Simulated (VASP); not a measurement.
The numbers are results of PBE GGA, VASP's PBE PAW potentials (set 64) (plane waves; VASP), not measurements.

VASP input:

**INCAR**
```
SYSTEM = Nb(211) slab
PREC = Normal
ENCUT = 400
EDIFF = 1E-6
NELM = 100
ALGO = Normal
LREAL = .FALSE.
LASPH = .TRUE.
ISMEAR = 1
SIGMA = 0.1
GGA = PE
LMAXMIX = 4
LWAVE = .FALSE.
LCHARG = .FALSE.
NELMIN = 4
LDIPOL = .TRUE.
IDIPOL = 3
DIPOL = 0.5 0.5 0.5
LVHAR = .TRUE.
LORBIT = 11
```

POSCAR:
```
Nb(211) slab
1
    2.8653409868     0.0000000000     0.0000000000
    0.0000000000     4.6790822083     0.0000000000
    0.0000000000     0.0000000000    24.4942818285
Nb
7
Direct
  0.4485459444   0.5000000000   0.3428073907
  0.7987075299   0.0000000000   0.3913684694
  0.1508803786   0.5000000000   0.4442813714
  0.5000000000   0.0000000000   0.5000000000
  0.8491196214   0.5000000000   0.5557186286
  0.2012924701   0.0000000000   0.6086315306
  0.5514540556   0.5000000000   0.6571926093
```

File KPOINTS:
```
Automatic mesh
0
Gamma
10 6 1
0 0 0
```

POTCAR, in this order: Nb_sv (PBE.64 set). Program: vasp_std. Read from the step before: WAVECAR.

Output

File OSZICAR:
```
       N       E                     dE             d eps       ncg     rms          rms(c)
DAV:   1    -0.674919612286E+02   -0.67492E+02   -0.10732E-03  4296   0.164E-01    0.670E-02
DAV:   2    -0.674935758012E+02   -0.16146E-02   -0.13444E-02  4088   0.585E-01    0.204E-01
DAV:   3    -0.674917256881E+02    0.18501E-02   -0.75120E-03  4064   0.470E-01    0.264E-02
DAV:   4    -0.674917353825E+02   -0.96944E-05   -0.37132E-04  3672   0.804E-02    0.389E-03
DAV:   5    -0.674917380091E+02   -0.26267E-05   -0.19425E-05  3552   0.209E-02    0.244E-03
DAV:   6    -0.674917381395E+02   -0.13043E-06   -0.12051E-06  2024   0.750E-03
   1 F= -.67491738E+02 E0= -.67492548E+02  d E =0.243092E-02
```

OUTCAR:
```
------------------------ aborting loop because EDIFF is reached ----------------------------------------
  FORCE on cell =-STRESS in cart. coord.  units (eV):
  Direction    XX          YY          ZZ          XY          YZ          ZX
  --------------------------------------------------------------------------------------
  Total       -4.1868898     -1.9051978     -0.6132416      0.0000000      0.0000000      0.2600352
  in kB      -20.4268035     -9.2949908     -2.9918545      0.0000000      0.0000000      1.2686479
  external PRESSURE =     -10.9045496 kB  Pullay stress =       0.0000000 kB
  volume of cell :      328.40
      direct lattice vectors                 reciprocal lattice vectors
     2.865340987  0.000000000  0.000000000     0.348998602  0.000000000  0.000000000
     0.000000000  4.679082208  0.000000000     0.000000000  0.213717126  0.000000000
     0.000000000  0.000000000 24.494281829     0.000000000  0.000000000  0.040825855
 POSITION                                       TOTAL-FORCE (eV/Angst)
 -----------------------------------------------------------------------------------
      1.28524      2.33954      8.39682        -0.017451      0.000000     -0.004385
      2.28857      0.00000      9.58629        -0.015162      0.000000     -0.016383
      0.43232      2.33954     10.88235        -0.009198      0.000000      0.010246
      1.43267      0.00000     12.24714        -0.000000      0.000000      0.000000
      2.43302      2.33954     13.61193         0.009198      0.000000     -0.010246
      0.57677      0.00000     14.90799         0.015162     -0.000000      0.016383
      1.58010      2.33954     16.09746         0.017451      0.000000      0.004385
 -----------------------------------------------------------------------------------
    total drift:                                0.000000      0.000000     -0.000000
  FREE ENERGIE OF THE ION-ELECTRON SYSTEM (eV)
  ---------------------------------------------------
  free  energy   TOTEN  =       -67.4917381395 eV

  energy  without entropy=      -67.4941690623  energy(sigma->0) =      -67.49254845

 total charge

# of ion       s       p       d       tot
------------------------------------------
    1        2.229   5.925   2.637  10.791
    2        2.219   5.986   2.526  10.731
    3        2.221   6.009   2.536  10.765
    4        2.222   5.994   2.538  10.754
    5        2.221   6.009   2.536  10.765
    6        2.219   5.986   2.526  10.731
    7        2.229   5.925   2.637  10.791
--------------------------------------------------
tot         15.558  41.833  17.936  75.328
```
(Selected blocks of OUTCAR.)

File OUTCAR:
```
 val. band max:        2.0843284565   @ k =   0.2000   0.3333   0.0000

 cond. band min:       2.1188045685   @ k =   0.1000   0.3333   0.0000


 Fermi energy:         2.1091029163

 k-point     1 :       0.0000    0.0000    0.0000
  band No.  band energies     occupation
      1     -52.4452      2.00000
      2     -52.4369      2.00000
      3     -52.2400      2.00000
      4     -52.2152      2.00000
      5     -52.1142      2.00000
      6     -52.0157      2.00000
      7     -51.9969      2.00000
      8     -29.0192      2.00000
      9     -28.9509      2.00000
     10     -28.9337      2.00000
     11     -28.8053      2.00000
     12     -28.6803      2.00000
     13     -28.5636      2.00000
     14     -28.4017      2.00000
     15     -28.2624      2.00000
     16     -28.1139      2.00000
     17     -28.1052      2.00000
     18     -28.0048      2.00000
     19     -27.9312      2.00000
     20     -27.9040      2.00000
     21     -27.8261      2.00000
     22     -27.8151      2.00000
     23     -27.8038      2.00000
     24     -27.7075      2.00000
     25     -27.6695      2.00000
     26     -27.6574      2.00000
     27     -27.6257      2.00000
     28     -27.5466      2.00000
     29      -3.4454      2.00000
     30      -2.3955      2.00000
     31      -1.3437      2.00000
     32      -1.1608      2.00000
     33      -0.6436      2.00000
     34      -0.3944      2.00000
     35      -0.1823      2.00000
     36       0.3666      2.00000
     37       0.7030      2.00000
     38       0.9060      2.00000
     39       0.9315      2.00000
     40       1.2073      2.00000
     41       1.3352      2.00000
     42       1.4217      2.00000
     43       1.5836      2.00000
     44       1.8723      2.00409
     45       1.9628      2.05856
     46       2.0470      1.85813
     47       2.4343     -0.00004
     48       2.4594     -0.00001
     49       2.4783     -0.00000
     50       2.5971     -0.00000
     51       3.2734     -0.00000
...
```

The cell is a thin slab with vacuum, built from Nb (bcc): (211) face.
